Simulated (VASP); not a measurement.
# Ti3WC4 (Pmmm) in VASP: a series of runs, part 2 of 2

VASP 6.6.1. Earlier steps stand in the parts before.

## Step 3: Single point, PBE

This run uses another cell than the first one, of 10.18 Å³/atom.

Input file INCAR:

```
SYSTEM = Ti3WC4
PREC = Accurate
ENCUT = 600
EDIFF = 1E-6
ISMEAR = 0
SIGMA = 0.1
LREAL = .False.
LASPH = .True.
NELM = 120
ALGO = Normal
ISIF = 2
LWAVE = .False.
LCHARG = .False.
GGA = PE
NBANDS = 43
GGA_COMPAT = .False.
```

Input file KPOINTS:

```
Automatic mesh
0
Gamma
  12 10 6
  0 0 0
```

Input file POSCAR:

```
Ti3WC4
1.0
    3.0633379929      0.0000000000      0.0000000000
    0.0000000000      4.3278628257      0.0000000000
    0.0000000000      0.0000000000      6.1445122327
Ti W C
3 1 4
Direct
    0.5000000000      0.5000000000      0.2520579220
    0.0000000000      0.0000000000      0.5000000000
    0.5000000000      0.5000000000      0.7479420780
    0.0000000000      0.0000000000      0.0000000000
    0.0000000000      0.5000000000      0.5000000000
    0.5000000000      0.0000000000      0.7500256101
    0.0000000000      0.5000000000      0.0000000000
    0.5000000000      0.0000000000      0.2499743899
```

Potentials or basis: VASP PAW PBE potentials, release 64 (Ti_sv, W_sv, C).

On the command line:

```
cat potpaw_PBE.64/Ti_sv/POTCAR potpaw_PBE.64/W_sv/POTCAR potpaw_PBE.64/C/POTCAR > POTCAR
mpirun -np 1 vasp_std > vasp.out
```

OUTCAR:

```text
SYSTEM = Ti3WC4
   PREC = Accurate
   ENCUT = 600
   EDIFF = 1E-6
   ISMEAR = 0
   LREAL = .False.
   LASPH = .True.
   NELM = 120
   ISIF = 2
   GGA = PE

 ion  position               nearest neighbor table
   1  0.500  0.500  0.252-   5 2.16   5 2.16   8 2.16   8 2.16   7 2.18   7 2.18   4 3.07   4 3.07
                             4 3.07   4 3.07
   2  0.000  0.000  0.500-   5 2.16   5 2.16   8 2.17   6 2.17   6 2.17   8 2.17   4 3.07   4 3.07

   3  0.500  0.500  0.748-   5 2.16   5 2.16   6 2.16   6 2.16   7 2.18   7 2.18   4 3.07   4 3.07
                             4 3.07   4 3.07
   4  0.000  0.000  0.000-   7 2.16   7 2.16   8 2.17   6 2.17   6 2.17   8 2.17   3 3.07   3 3.07
                             1 3.07   3 3.07   1 3.07   1 3.07   1 3.07   3 3.07   2 3.07   2 3.07
   5  0.000  0.500  0.500-   1 2.16   3 2.16   1 2.16   3 2.16   2 2.16   2 2.16
   6  0.500  0.000  0.750-   3 2.16   3 2.16   4 2.17   4 2.17   2 2.17   2 2.17
   7  0.000  0.500  0.000-   4 2.16   4 2.16   1 2.18   3 2.18   1 2.18   3 2.18
   8  0.500  0.000  0.250-   1 2.16   1 2.16   4 2.17   4 2.17   2 2.17   2 2.17

  LATTYP: Found a simple orthorhombic cell.
 ALAT       =     3.0633379929
 B/A-ratio  =     1.4127931151
 C/A-ratio  =     2.0058224874

  Lattice vectors:

 A1 = (   3.0633379929,   0.0000000000,   0.0000000000)
 A2 = (   0.0000000000,   4.3278628257,   0.0000000000)
 A3 = (   0.0000000000,   0.0000000000,   6.1445122327)

Analysis of symmetry for initial positions (statically):
=====================================================================
 Subroutine PRICEL returns:
 Original cell was already a primitive cell.

 Routine SETGRP: Setting up the symmetry group for a
 simple orthorhombic supercell.

 Subroutine GETGRP returns: Found  8 space group operations
 (whereof  8 operations were pure point group operations)
 out of a pool of  8 trial point group operations.

The static configuration has the point symmetry D_2h.

Analysis of symmetry for dynamics (positions and initial velocities):
=====================================================================
 Subroutine PRICEL returns:
 Original cell was already a primitive cell.
[... 143 lines left out ...]
  Thomas-Fermi vector in A             =   2.634244
   LORBIT       =      0    0 simple, 1 ext, 2 COOP (PROOUT), +10 PAW based schemes
   GGA     = PE    functional components
   LHFCALC =     F    Hartree Fock is set to
   AEXX    =    0.0000 exact exchange contribution
   IVDW    =     0    specifies the selected vdW correction
   LEPSILON=     F    determine dielectric tensor
   LRPA    =     F    only Hartree local field effects (RPA)
 non-spin polarized calculation
 Gauss-broadening in eV      SIGMA  =   0.10
  energy-cutoff  :      600.00
  volume of cell :       81.46
 maximum number of plane-waves:      2760
   NGX = 13   NGY = 17   NGZ = 25

 number of electron      66.0000011 magnetization

 Free energy of the ion-electron system (eV)
  ---------------------------------------------------
  ext. energy  EPLUGINS =         0.00000000
  ---------------------------------------------------
  free energy    TOTEN  =       -78.63846298 eV

  energy without entropy =      -78.62845781  energy(sigma->0) =      -78.63346039

 E-fermi :  10.5429     XC(G=0): -12.9999

 val. band max:       10.5366420745   @ k =   0.0000   0.1000   0.1667
 cond. band min:      10.5740680412   @ k =   0.0833   0.1000   0.3333
 fundamental gap:      0.0374259668
 Fermi energy:        10.5429058949

 k-point     1 :       0.0000    0.0000    0.0000
  band No.  band energies     occupation
      1     -64.4769      2.00000
      2     -46.5655      2.00000
      3     -46.4981      2.00000
      4     -46.4938      2.00000
      5     -28.7104      2.00000
      6     -28.7045      2.00000
[... 1093 lines left out ...]
     42      13.6524      0.00000
     43      13.8328      0.00000

 [... further k-points ...]
[... 5 lines left out ...]
  --------------------------------------------------------------------------------------
  -------------------------------------------------------------------------------------
  Total        0.1454589      0.1309402      0.1295552      0.0000000      0.0000000      0.0000000
  in kB        2.8608496      2.5753002      2.5480599      0.0000000      0.0000000      0.0000000
  external PRESSURE =       2.6614032 kB  Pullay stress =       0.0000000 kB

 VOLUME and BASIS-vectors are now :
 -----------------------------------------------------------------------------
  energy-cutoff  :      600.00
  volume of cell :       81.46
      direct lattice vectors                 reciprocal lattice vectors
     3.063337993  0.000000000  0.000000000     0.326441288  0.000000000  0.000000000
     0.000000000  4.327862826  0.000000000     0.000000000  0.231060928  0.000000000
     0.000000000  0.000000000  6.144512233     0.000000000  0.000000000  0.162746848

 POSITION                                       TOTAL-FORCE (eV/Angst)
 -----------------------------------------------------------------------------------
      1.53167      2.16393      1.54877        -0.000000      0.000000      0.005517
      0.00000      0.00000      3.07226        -0.000000      0.000000     -0.000000
      1.53167      2.16393      4.59574        -0.000000      0.000000     -0.005517
      0.00000      0.00000      0.00000        -0.000000      0.000000     -0.000000
      0.00000      2.16393      3.07226        -0.000000      0.000000     -0.000000
      1.53167      0.00000      4.60854         0.000000      0.000000     -0.014623
      0.00000      2.16393      0.00000        -0.000000      0.000000     -0.000000
      1.53167      0.00000      1.53597        -0.000000      0.000000      0.014623
 -----------------------------------------------------------------------------------
    total drift:                                0.000000     -0.000000     -0.000000

  FREE ENERGIE OF THE ION-ELECTRON SYSTEM (eV)
  ---------------------------------------------------
  free  energy   TOTEN  =       -78.6384629758 eV

  energy  without entropy=      -78.6284578075  energy(sigma->0) =      -78.63346039
```

stdout:

```text
POSCAR found type information on POSCAR TiW C
 POSCAR found :  3 types and       8 ions
 scaLAPACK will be used
 LDA part: xc-table for (Slater+PW92), standard interpolation
 POSCAR, INCAR and KPOINTS ok, starting setup
 FFT: planning ... GRIDC
 FFT: planning ... GRID_SOFT
 FFT: planning ... GRID
 WAVECAR not read
 entering main loop
```

Run time: 25 min. Hardware: 1 thread of Oxide Virtual Turin-like, shared host; peak memory 0.62 GiB.

Results:

```yaml
Free_energy: -78.6385 eV
Pressure: 0.3 GPa
Largest_force: 0.015 eV/Å
Band_gap_on_the_k_mesh: zero (bands 33 and 34 overlap by 3.05 eV)
```

Forces in eV/Å, atoms in the order of the input:
```
Ti   0.000  0.000  0.006
Ti   0.000  0.000  0.000
Ti   0.000  0.000 -0.006
W    0.000  0.000  0.000
C    0.000  0.000  0.000
C    0.000  0.000 -0.015
C    0.000  0.000  0.000
C    0.000  0.000  0.015
```

Levels at points of the mesh, in eV from the Fermi level:
```tsv
k point	band 29	band 30	band 31	band 32	band 33	band 34	band 35	band 36	band 37	band 38
(0.00, 0.00, 0.00)	-0.98	-0.93	-0.72	-0.34	-0.27	0.70	0.73	0.76	0.85	0.87
(0.50, 0.00, 0.00)	-3.17	-2.55	-1.05	-0.90	-0.89	-0.78	1.09	1.51	1.97	2.08
(0.00, 0.50, 0.00)	-2.48	-1.52	-1.50	-1.40	-1.37	-1.21	1.21	1.63	2.17	2.18
(0.50, 0.50, 0.00)	-3.66	-3.61	-3.44	-3.43	1.84	1.94	2.04	2.04	2.14	2.30
(0.00, 0.00, 0.50)	-2.46	-2.16	-2.01	-1.83	-0.57	-0.07	0.52	0.54	1.16	1.33
(0.50, 0.00, 0.50)	-2.81	-2.58	-2.53	-2.43	-0.28	0.12	0.25	0.38	2.45	2.67
(0.00, 0.50, 0.50)	-3.17	-3.16	-2.84	-2.44	-0.11	0.75	0.78	1.07	1.70	2.06
(0.50, 0.50, 0.50)	-3.47	-3.30	-3.21	-3.08	1.51	1.81	1.89	1.90	1.93	2.01
```

Caveat: spin-orbit coupling is left out, which moves the levels of the heavy elements.

The gap in the log of VASP goes by the Fermi energy; the results here count the filled bands.